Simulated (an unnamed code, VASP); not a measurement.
# Cross-check of ZrS2 (1T-ZrS2 monolayer) between VASP and the unnamed code, part 2 of 3

Wanted: the spread between two codes on one cell, functional and k mesh.

VASP 6.6.1 and the unnamed code.

So far: Starting point; VASP: band structure, PBE with D3(BJ).

### 3. The unnamed code: band structure, PBE with D3(BJ)

Level of this step: the unnamed code beside VASP: Kohn-Sham DFT, plane waves, PBE with D3(BJ) (unnamed code).

The unnamed code runs on its default PAW (the set named soft_2) files.

The same cell, functional, mesh and smearing now go to the unnamed code, which takes its cutoff from its data sets.

File input.yaml:

```yaml
crystal:
  lattice:
    - [3.6424902635, 0.0, 0.0]
    - [-1.8212451317, 3.1544891012, 0.0]
    - [0.0, 0.0, 22.0]
  atoms:
    - { symbol: Zr, position: [0.0, 0.0, 0.5] }
    - { symbol: S, position: [0.3333333333, 0.6666666667, 0.4335309668] }
    - { symbol: S, position: [0.6666666667, 0.3333333333, 0.5664690332] }
hamiltonian:
  xc: pbe
  pseudopotentials: { kind: paw }
  dispersion: d3bj
kpoints:
  mp_grid: { grid: [9, 9, 1] }
  band_path:
    path:
      - [0.0, 0.0, 0.0]
      - [0.03846, 0.0, 0.0]
      - [0.07692, 0.0, 0.0]
      - [0.15385, 0.0, 0.0]
      - [0.19231, 0.0, 0.0]
      - [0.26923, 0.0, 0.0]
      - [0.30769, 0.0, 0.0]
      - [0.34615, 0.0, 0.0]
      - [0.42308, 0.0, 0.0]
      - [0.46154, 0.0, 0.0]
      - [0.5, 0.0, 0.0]
      - [0.48718, 0.02564, 0.0]
      - [0.47436, 0.05128, 0.0]
      - [0.44872, 0.10256, 0.0]
      - [0.4359, 0.12821, 0.0]
      - [0.41026, 0.17949, 0.0]
      - [0.39744, 0.20513, 0.0]
      - [0.37179, 0.25641, 0.0]
      - [0.35897, 0.28205, 0.0]
      - [0.34615, 0.30769, 0.0]
      - [0.33333, 0.33333, 0.0]
      - [0.30769, 0.30769, 0.0]
      - [0.25641, 0.25641, 0.0]
      - [0.23077, 0.23077, 0.0]
      - [0.20513, 0.20513, 0.0]
      - [0.15385, 0.15385, 0.0]
      - [0.12821, 0.12821, 0.0]
      - [0.07692, 0.07692, 0.0]
      - [0.05128, 0.05128, 0.0]
      - [0.0, 0.0, 0.0]
    npoints: 1
scf:
  occupations: { method: gaussian, width: 0.03 }
  n_extra_bands: 7
efield:
  axis: 3
  dipole_correction: true
  ramp_width: 0.04
output:
  forces: true
  eigenvalues: true
```

Command:

```console
$ dft run input.yaml --threads 4 --pin off --max-ram 9216MiB --backend cpu --events-out ev --progress --plain --runs-dir out
```

Numbers of over 12 decimals in the logs are rounded to 6 here.

Output:

```text
scf.n_extra_bands = 7 over 12 filled bands (N_el = 24.0): the run solves 19 bands
Engine: dft, aarch64-unknown-linux-gnu
Pseudopotentials: kind: paw
Pseudopotential: Zr, paw, valence charge 12, recommended cutoff 420 eV (normal), Zr.paw
Pseudopotential: S, paw, valence charge 6, recommended cutoff 420 eV (normal), S.paw
Functional definition: PBE
  parameter kappa = 0.804
  parameter beta = 0.066725
  exchange = pbe_x(kappa = kappa, mu = beta*pi^2/3)
  correlation = pbe_c(beta = beta)
Crystal: 3 atoms, lattice volume = 252.784 Å³
Basis set: ecut = 420 eV, 4861 PW (Γ), exchange–correlation on 50×50×300 points (8 copies of the dense FFT grid, shifted against one another)
Bands: 19, of which v1, the nominal top of the filled ones, is band 12 counted from 1 (11 counted from 0)
Symmetry: 6 space group operations
k-points: 12 of 81 (time reversal used)
Non-local potential: Zr, projectors of the file, l = 0: 3, l = 1: 2, l = 2: 2, l = 3: 2
Non-local potential: S, projectors of the file, l = 0: 2, l = 1: 2, l = 2: 2
PAW form: soft (Blöchl's): semilocal exchange-correlation on the pseudo side does not see the compensation charge
PAW one-centre angular grid: Zr, 590 points (default); XC on 64 Gauss nodes
PAW one-centre angular grid: S, 110 points (default); XC on 64 Gauss nodes
Initial density: superposition of atomic densities (neutral atoms: chi_scale 0, normalization atom), corrected by the library's trained network
Initial wavefunctions: pseudopotential atomic-orbital guess
Functional: x = pbe(κ = 0.804, μ = 0.219515), c = pbe(β = 0.066725)
SCF iter   1: F=—  HF=-5993.373907 eV  |F-HF|=—  |Δ(HF+E_count)|=         —  Δρ=7.75e-4  dr2=2.46e-3  ethr=1.77e-3  p=0.000 e·Å  D=2.50e-14 V/Å  ΔV_dip=-0.00 eV  dr2_dipole=3.57e-8  V_vac-E_F(+/−)=5.70/5.70 eV  ⟨swp⟩=8.2  Hψ=1495  notcnv=0  defer=2
efield: sawtooth ramp at fractional position 0.9800 (placed from the atoms, in the widest stretch of the axis that holds none; the zero of the levels goes with the place), width 0.0400; the density the first Hamiltonian is built on has a dipole p = 0.000 e·Å; the dipole correction subtracts the counter field D = 2.50e-14 V/Å, which shifts the + side's vacuum level by -0.00 eV against the − side's; the planar-averaged density in the ramp window peaks in size at 3.2e-6 e/Å³
preconditioner: auto → none  [insulator: Δε(μ)=1.093 eV  Ē_g=9.254 eV  σ=0.030 eV  W_gap=1.00  n_scr=12 (ndim 8)  ℏωp=9.3 eV  f_vac=0.701  D(μ)=0.00/eV (n_scr^D=0)  ε∞_Penn≈2.0]
SCF iter   2: F=—  HF=-5993.374101 eV  |F-HF|=—  |Δ(HF+E_count)|=   1.94e-4  Δρ=4.81e-4  dr2=1.51e-3  ethr=1.02e-5  p=-0.000 e·Å  D=-1.13e-4 V/Å  ΔV_dip=0.00 eV  dr2_dipole=7.42e-7  V_vac-E_F(+/−)=5.82/5.82 eV  ⟨swp⟩=2.2  Hψ=495  notcnv=0  defer=23
SCF iter   3: F=—  HF=-5993.374210 eV  |F-HF|=—  |Δ(HF+E_count)|=   1.09e-4  Δρ=3.16e-4  dr2=5.89e-4  ethr=6.31e-6  p=0.000 e·Å  D=2.42e-4 V/Å  ΔV_dip=-0.01 eV  dr2_dipole=3.22e-6  V_vac-E_F(+/−)=5.79/5.80 eV  ⟨swp⟩=2.0  Hψ=291  notcnv=0  defer=23
SCF iter   4: F=—  HF=-5993.374365 eV  |F-HF|=—  |Δ(HF+E_count)|=   1.55e-4  Δρ=1.42e-4  dr2=9.12e-5  ethr=2.46e-6  p=-0.000 e·Å  D=-3.29e-4 V/Å  ΔV_dip=0.01 eV  dr2_dipole=6.07e-6  V_vac-E_F(+/−)=5.82/5.81 eV  ⟨swp⟩=2.0  Hψ=262  notcnv=0  defer=23
SCF iter   5: F=—  HF=-5993.374715 eV  |F-HF|=—  |Δ(HF+E_count)|=   3.51e-4  Δρ=1.40e-4  dr2=3.95e-4  ethr=3.80e-7  p=0.002 e·Å  D=1.27e-3 V/Å  ΔV_dip=-0.03 eV  dr2_dipole=9.04e-5  V_vac-E_F(+/−)=5.82/5.84 eV  ⟨swp⟩=2.5  Hψ=318  notcnv=0  defer=23
SCF iter   6: F=—  HF=-5993.374747 eV  |F-HF|=—  |Δ(HF+E_count)|=   3.17e-5  Δρ=4.17e-5  dr2=2.82e-5  ethr=3.80e-7  p=0.000 e·Å  D=3.27e-4 V/Å  ΔV_dip=-0.01 eV  dr2_dipole=6.01e-6  V_vac-E_F(+/−)=5.83/5.84 eV  ⟨swp⟩=2.0  Hψ=264  notcnv=0  defer=23
SCF iter   7: F=—  HF=-5993.374764 eV  |F-HF|=—  |Δ(HF+E_count)|=   1.73e-5  Δρ=6.64e-6  dr2=6.84e-7  ethr=1.18e-7  p=0.000 e·Å  D=5.35e-5 V/Å  ΔV_dip=-0.00 eV  dr2_dipole=1.57e-7  V_vac-E_F(+/−)=5.84/5.84 eV  ⟨swp⟩=2.2  Hψ=259  notcnv=0  defer=23
SCF iter   8: F=-5993.374765 eV  HF=-5993.374765 eV  |F-HF|=4.59e-9  |Δ(HF+E_count)|=   3.39e-7  Δρ=1.34e-6  dr2=7.94e-9  ethr=4.17e-10  p=0.000 e·Å  D=1.59e-6 V/Å  ΔV_dip=-0.00 eV  dr2_dipole=9.36e-11  V_vac-E_F(+/−)=5.84/5.84 eV  ⟨swp⟩=12.5  Hψ=1357  notcnv=0
SCF 1 converged in 8 iterations: F = -5993.374765 eV  dr2 = 7.94e-9
  greatest PAW one-centre occupation: 0.995 electrons in one spin orbital (limit 2), on the Zr atom at site 0 (counted from 0), in its partial waves of l = 0
NSCF: frozen V_eff on 30 k-points
efield: sawtooth ramp at fractional position 0.9800 (kept from the solve that this one continues, or follows in the run), width 0.0400; the density the first Hamiltonian is built on has a dipole p = 0.000 e·Å; the dipole correction subtracts the counter field D = 1.59e-6 V/Å, which shifts the + side's vacuum level by -0.00 eV against the − side's; the planar-averaged density in the ramp window peaks in size at 3.0e-7 e/Å³
SCF converged after 8 iterations
Free energy (F): -5993.374765 eV
Harris-Foulkes:  -5993.374765 eV  (|F-HF|=4.59e-9)
Internal energy: -5993.374765 eV  (E = F + TS)
E sigma→0 (E₀):  -5993.374765 eV
Fermi energy:    -2.245388 eV
Dipole field:    D = -0.000010 V/Å  (p = -0.000014 e·Å, saw-weighted, corrected)
Work function:   Φ+ = 5.8390 eV   Φ− = 5.8388 eV
Levels:          The Fermi level and band energies are counted from a zero that moves with the ramp; work functions are not
--- Per-component energies (eV) ---
  E_band       = -398.802662
  E_kinetic    = 546.756971
  E_local      = -12033.048901  (includes V_loc(G=0)·N_el)
  E_nonlocal   = 134.573320
  E_hartree    = 5704.499927
  E_xc         = -356.827150
  E_vxc        = -366.875436  (∫ρ·V_xc dr)
  E_paw        = -4153.835364  (= ΣΔE_a)
  E_vpaw       = -89.204089  (= ΣTr[D̂ρ^β])
  E_aug_tail   = 0.000027  (compensation charges beyond the density's cutoff)
  E_efield     = 0.000000  (sawtooth field / dipole correction)
  E_vefield    = 0.000000  (∫n·V_field dr)
  E_ewald      = 4165.245881
  E_disp       = -0.739476  (pairwise vdW)
  E_smearing   = -0.000000  (= −TS)
  E_closure    = 0.000000  (closes the sum)
  Σ components = -5993.374765   (vs F -5993.374765, Δ=0.00e0)
--- Forces (eV/Å), atoms counted from 1 ---
  atom   1  Zr    -0.00000000    -0.00000000    -0.00001649
  atom   2  S      0.00000000    -0.00000000     0.01101456
  atom   3  S     -0.00000000     0.00000000    -0.01101021
  max |Σ_I F_I| component: 1.21e-5 eV/Å
--- Band table (eV; the first three rows and the last of 12) ---
  k-point 0: bands = [... 8 lower, -5.4100, -3.7017, -2.7978, -2.7978, -1.1189, -1.1189, -0.2451, 2.4151, ... 3 higher]
  k-point 1: bands = [... 8 lower, -5.3366, -3.5739, -3.4223, -3.1262, -1.0525, -0.7121, -0.0655, 1.9007, ... 3 higher]
  k-point 2: bands = [... 8 lower, -5.1936, -4.8370, -3.5769, -3.2542, -1.2582, -0.0691, 0.3253, 1.6918, ... 3 higher]
  k-point 11: bands = [... 8 lower, -5.9213, -4.6571, -4.6571, -4.3978, -0.3473, 0.3647, 0.3647, 2.5531, ... 3 higher]
```

It took 3.1 s on 4 threads of Arm Neoverse V1, shared host; peak memory 0.48 GiB; 12 s of CPU time.

### 4. Side by side

Known differences besides the PAW data sets themselves: the cutoff is 420 eV in the unnamed code and 350 eV in VASP (PREC = Normal). Total energies have different zeros and are not compared.

Both answers:

```
                     quantity  unnamed  VASP  difference
gap over the path points (eV)   1.082  1.079      +0.003
```

Levels at points of the path, from each program's valence-band top (eV; 4 filled, then empty):

```
k (reciprocal lattice)                                 unnamed                                    VASP
     0.000 0.000 0.000    -2.61 -0.90 0.00 0.00 1.68 1.68 2.55    -2.61 -0.90 0.00 0.00 1.68 1.68 2.55
     0.038 0.000 0.000  -2.60 -0.86 -0.12 -0.05 1.71 1.74 2.57  -2.60 -0.86 -0.12 -0.05 1.71 1.74 2.57
     0.077 0.000 0.000  -2.58 -0.75 -0.41 -0.18 1.74 1.90 2.64  -2.57 -0.75 -0.41 -0.18 1.75 1.90 2.64
     0.154 0.000 0.000  -2.48 -1.26 -0.52 -0.50 1.70 2.34 2.88  -2.48 -1.26 -0.52 -0.51 1.70 2.35 2.88
     0.192 0.000 0.000  -2.43 -1.71 -0.68 -0.45 1.62 2.57 3.02  -2.43 -1.71 -0.68 -0.45 1.62 2.57 3.02
     0.269 0.000 0.000  -2.43 -2.36 -0.89 -0.56 1.42 2.95 3.28  -2.43 -2.36 -0.89 -0.57 1.42 2.95 3.28
     0.308 0.000 0.000  -2.49 -2.35 -0.94 -0.72 1.32 3.09 3.40  -2.49 -2.35 -0.94 -0.73 1.32 3.10 3.40
     0.346 0.000 0.000  -2.37 -2.36 -0.96 -0.90 1.24 3.21 3.52  -2.38 -2.36 -0.96 -0.91 1.24 3.22 3.52
     0.423 0.000 0.000  -2.40 -2.23 -1.16 -0.94 1.13 3.39 3.71  -2.40 -2.24 -1.17 -0.94 1.12 3.39 3.71
     0.462 0.000 0.000  -2.41 -2.27 -1.19 -0.93 1.09 3.43 3.76  -2.41 -2.28 -1.20 -0.93 1.09 3.44 3.77
```

At this near-relaxed geometry the largest component of a force difference is 15 meV/Å. Among the levels compared (up to four filled and three empty ones at each point), filled levels agree within 11 meV and empty ones within 7 meV.

### 5. VASP: band structure, PBE with D3(BJ), spin-orbit coupling

Levels along a path test the potential and the projectors away from the mesh points.

File INCAR:

```
SYSTEM = ZrS2
PREC = Normal
ENCUT = 350
EDIFF = 1E-06
NELM = 120
ISMEAR = 0
SIGMA = 0.03
LREAL = .FALSE.
ALGO = Fast
GGA = PE
IVDW = 12
LNONCOLLINEAR = .TRUE.
MAGMOM = 0 0 0 0 0 0 0 0 0
NBANDS = 36
GGA_COMPAT = .FALSE.
LASPH = .TRUE.
LSORBIT = .TRUE.
LMAXMIX = 4
LWAVE = .FALSE.
LCHARG = .FALSE.
KPAR = 4
IDIPOL = 3
LDIPOL = .TRUE.
DIPOL = 0.5 0.5 0.5
```

File POSCAR:

```
ZrS2
1.0
    3.6424902635      0.0000000000      0.0000000000
   -1.8212451317      3.1544891012      0.0000000000
    0.0000000000      0.0000000000     22.0000000000
Zr S
1 2
Direct
    0.0000000000      0.0000000000      0.5000000000
    0.3333333333      0.6666666667      0.4335309668
    0.6666666667      0.3333333333      0.5664690332
```

File KPOINTS:

```
Automatic mesh
0
Gamma
9 9 1
0 0 0
```

File KPOINTS_OPT:

```
Line mode
14
Line-mode
Reciprocal
  0.00000000   0.00000000   0.00000000 GAMMA
  0.50000000   0.00000000   0.00000000 M

  0.50000000   0.00000000   0.00000000 M
  0.33333333   0.33333333   0.00000000 K

  0.33333333   0.33333333   0.00000000 K
  0.00000000   0.00000000   0.00000000 GAMMA
```

PAW data sets: Zr_sv and S (PBE family, release 64).

Command:

```console
$ mpirun -np 4 vasp_ncl
```

Output:

```text
[banner, memory and clock lines left out]
running    4 mpi-ranks, on    1 nodes
[...]
LDA part: xc-table for (Slater+PW92), standard interpolation
 POSCAR, INCAR and KPOINTS ok, starting setup
[...]
entering main loop
       N       E                     dE             d eps       ncg     rms          rms(c)
DAV:   1     0.165850119944E+03    0.16585E+03   -0.85343E+03  1096   0.757E+02
DAV:   2    -0.125897912718E+01   -0.16711E+03   -0.16017E+03  1192   0.220E+02
DAV:   3    -0.223151873833E+02   -0.21056E+02   -0.20833E+02  1324   0.698E+01
DAV:   4    -0.235775370132E+02   -0.12623E+01   -0.12573E+01  1376   0.163E+01
[...]
RMM:   9    -0.214845287570E+02    0.24741E-01   -0.16078E-01  1364   0.200E+00    0.523E-01
RMM:  10    -0.214891748837E+02   -0.46461E-02   -0.60613E-02  1480   0.100E+00    0.453E-01
RMM:  11    -0.214894249280E+02   -0.25004E-03   -0.21314E-02  1471   0.601E-01    0.307E-01
WARNING in EDDRMM: call to ZHEGV failed, returncode =   6  3     23
[...]
1 F= -.22230257E+02 E0= -.22230257E+02  d E =-.435214E-44  mag=    -0.0000     0.0000    -0.0000
 Start KPOINTS_OPT (optional k-point list driver)
k-point batch [1-12\42]
       N       E                     dE             ncg
DAV:   1    -0.258333651513E+04   -0.52647E+04     1080
DAV:   2    -0.466590307357E+04   -0.20826E+04     1172
DAV:   3    -0.492648608167E+04   -0.26058E+03     1320
DAV:   4    -0.494317043987E+04   -0.16684E+02     1360
DAV:   5    -0.494381214640E+04   -0.64171E+00     1344
DAV:   6    -0.494382002095E+04   -0.78745E-02     1216
DAV:   7    -0.494382026717E+04   -0.24622E-03     1360
DAV:   8    -0.494382027453E+04   -0.73625E-05     1208
DAV:   9    -0.494382027477E+04   -0.23501E-06      864
[...]
k-point batch [37-42\42]
       N       E                     dE             ncg
DAV:   1     0.167422320453E+04   -0.16776E+04      552
DAV:   2     0.667252473645E+03   -0.10070E+04      560
DAV:   3     0.534917373974E+03   -0.13234E+03      648
DAV:   4     0.524800681720E+03   -0.10117E+02      712
DAV:   5     0.524428911156E+03   -0.37177E+00      652
DAV:   6     0.524423233043E+03   -0.56781E-02      604
DAV:   7     0.524423054564E+03   -0.17848E-03      700
DAV:   8     0.524423050250E+03   -0.43142E-05      616
DAV:   9     0.524423050107E+03   -0.14265E-06      464
```

Parts of OUTCAR (step 5):

```text
 Edisp (eV)   -0.73941

  Total       0.00263     0.00263    -0.11153     0.00000     0.00000    -0.00000
  in kB       0.01670     0.01670    -0.70687     0.00000     0.00000    -0.00000
  external pressure =       -0.22 kB  Pullay stress =        0.00 kB

 POSITION                                       TOTAL-FORCE (eV/Angst)
 -----------------------------------------------------------------------------------
      0.00000      0.00000     11.00000         0.000000      0.000000      0.000000
     -0.00000      2.10299      9.53768        -0.000000      0.000000     -0.004610
      1.82125      1.05150     12.46232         0.000000     -0.000000      0.004610
 -----------------------------------------------------------------------------------
    total drift:                                0.000000      0.000000      0.000000

  FREE ENERGIE OF THE ION-ELECTRON SYSTEM (eV)
  ---------------------------------------------------
  free  energy   TOTEN  =       -22.2302567707 eV

  energy  without entropy=      -22.2302567707  energy(sigma->0) =      -22.23025677

[... 1 part as in an earlier step ...]

[... 2 further parts left out ...]
[key lines of the parts left out:]
E-fermi :  -3.1085
```

### 6. The unnamed code: band structure, PBE with D3(BJ), spin-orbit coupling

The same cell, functional, mesh and smearing now go to the unnamed code, which takes its cutoff from its data sets.

Edit input.yaml of step 3 so:

```diff
@@ -11,4 +11,7 @@
   xc: pbe
-  pseudopotentials: { kind: paw }
+  pseudopotentials: { kind: paw_fr }
   dispersion: d3bj
+magnetization:
+  noncollinear: true
+  spin_orbit: true
 kpoints:
@@ -50,3 +53,3 @@
   occupations: { method: gaussian, width: 0.03 }
-  n_extra_bands: 7
+  n_extra_bands: 14
 efield:
@@ -58 +61,5 @@
   eigenvalues: true
+  write_density: true
+  write_potential: true
+  elf: true
+  volumetric_format: npy
```

Command:

```console
$ dft run input.yaml --threads 4 --pin off --max-ram 9216MiB --backend cpu --events-out ev --progress --plain --runs-dir out
```

Output:

```text
[...]
non-collinear run that drives no moment, with spin-orbit: no starting moment large enough to seed its density (crystal.atoms[].spin), no starting occupations that ask for one, no magnetisation constraint and no magnetic field, so the semilocal B_xc is pinned to zero
Crystal: 3 atoms, lattice volume = 252.784 Å³
[...]
k-point 1: bands = [... 20 lower, -3.4180, -3.4180, -3.1202, -3.1202, -1.0517, -1.0517, -0.7115, -0.7115, ... 10 higher]
  k-point 2: bands = [... 20 lower, -3.5801, -3.5801, -3.2503, -3.2503, -1.2571, -1.2571, -0.0695, -0.0695, ... 10 higher]
  k-point 11: bands = [... 20 lower, -4.6549, -4.6549, -4.3973, -4.3973, -0.3469, -0.3469, 0.3333, 0.3333, ... 10 higher]
[key lines of the parts left out:]
SCF converged after 10 iterations
Magnetization: |M| = 0.0000 μB,  M = (+0.0000, +0.0000, +0.0000) μB
Free energy (F): -5994.241438 eV
Fermi energy:    -2.223867 eV
Dipole field:    D = -0.000010 V/Å  (p = -0.000014 e·Å, saw-weighted, corrected)
Work function:   Φ+ = 5.8175 eV   Φ− = 5.8173 eV
```

Wall time 22 s (4 threads); peak memory 1.1 GiB; 87 s of CPU time.

### 7. Differences

What differs besides the data sets and the points named for the pairs above, as far as they apply: spin-orbit coupling enters by fully relativistic files in the unnamed code and inside the spheres in VASP. Total energies have different zeros and are not compared.

The two programs side by side:

```
                     quantity  unnamed  VASP  difference
gap over the path points (eV)   1.041  1.036      +0.005
```

Levels at points of the path, from each program's valence-band top (eV; 8 filled, then empty):

```
k (reciprocal lattice)                                                                        unnamed                                                                           VASP
     0.000 0.000 0.000    -2.65 -2.65 -0.95 -0.95 -0.08 -0.08 0.00 0.00 1.64 1.64 1.64 1.64 2.52 2.52    -2.65 -2.65 -0.95 -0.95 -0.08 -0.08 0.00 0.00 1.64 1.64 1.64 1.64 2.51 2.51
     0.038 0.000 0.000  -2.64 -2.64 -0.91 -0.91 -0.17 -0.17 -0.07 -0.07 1.66 1.66 1.70 1.70 2.54 2.54  -2.64 -2.64 -0.91 -0.91 -0.17 -0.17 -0.07 -0.07 1.66 1.66 1.70 1.70 2.53 2.53
     0.077 0.000 0.000  -2.62 -2.62 -0.80 -0.80 -0.46 -0.46 -0.21 -0.21 1.70 1.70 1.86 1.86 2.60 2.60  -2.62 -2.62 -0.80 -0.80 -0.46 -0.46 -0.21 -0.21 1.70 1.70 1.86 1.86 2.60 2.60
     0.154 0.000 0.000  -2.52 -2.52 -1.31 -1.31 -0.59 -0.59 -0.52 -0.52 1.66 1.66 2.30 2.30 2.84 2.84  -2.52 -2.52 -1.31 -1.31 -0.59 -0.59 -0.52 -0.52 1.65 1.65 2.30 2.30 2.84 2.84
     0.192 0.000 0.000  -2.47 -2.47 -1.76 -1.76 -0.72 -0.72 -0.48 -0.48 1.57 1.57 2.52 2.52 2.98 2.98  -2.47 -2.47 -1.76 -1.76 -0.72 -0.72 -0.49 -0.49 1.57 1.57 2.53 2.53 2.98 2.98
     0.269 0.000 0.000  -2.47 -2.47 -2.40 -2.40 -0.94 -0.94 -0.60 -0.60 1.37 1.37 2.90 2.90 3.24 3.24  -2.47 -2.47 -2.40 -2.40 -0.94 -0.94 -0.61 -0.61 1.37 1.37 2.90 2.90 3.24 3.24
     0.308 0.000 0.000  -2.53 -2.53 -2.39 -2.39 -0.99 -0.99 -0.76 -0.76 1.28 1.28 3.05 3.05 3.37 3.37  -2.53 -2.53 -2.39 -2.39 -0.99 -0.99 -0.76 -0.76 1.28 1.28 3.05 3.05 3.37 3.37
     0.346 0.000 0.000  -2.42 -2.42 -2.40 -2.40 -1.02 -1.02 -0.92 -0.92 1.20 1.20 3.17 3.17 3.48 3.48  -2.43 -2.43 -2.40 -2.40 -1.02 -1.02 -0.93 -0.93 1.20 1.20 3.17 3.17 3.48 3.48
     0.423 0.000 0.000  -2.44 -2.44 -2.28 -2.28 -1.21 -1.21 -0.97 -0.97 1.08 1.08 3.34 3.34 3.67 3.67  -2.44 -2.44 -2.29 -2.29 -1.22 -1.22 -0.97 -0.97 1.08 1.08 3.34 3.34 3.67 3.67
     0.462 0.000 0.000  -2.46 -2.46 -2.31 -2.31 -1.25 -1.25 -0.96 -0.96 1.05 1.05 3.39 3.39 3.73 3.73  -2.46 -2.46 -2.33 -2.33 -1.25 -1.25 -0.96 -0.96 1.05 1.05 3.39 3.39 3.73 3.73
```

At this near-relaxed geometry the largest component of a force difference is 16 meV/Å. Among the levels compared (up to four filled and three empty ones at each point), filled levels agree within 12 meV and empty ones within 5 meV.

(Continued in part 3 of 3.)

[Lines on the potential files, build, host, timing and source positions are cut from VASP's logs without a mark.]

[Logs are printed without paths, hosts, clocks, repeated set-up lines and the standing remarks that a program may print on its own settings, such as how far it seeks lower states.]

[Hosts, paths, dates, database ids (printed as entryN), source tags and the programs' standing remarks are cut or masked in the printed files.]
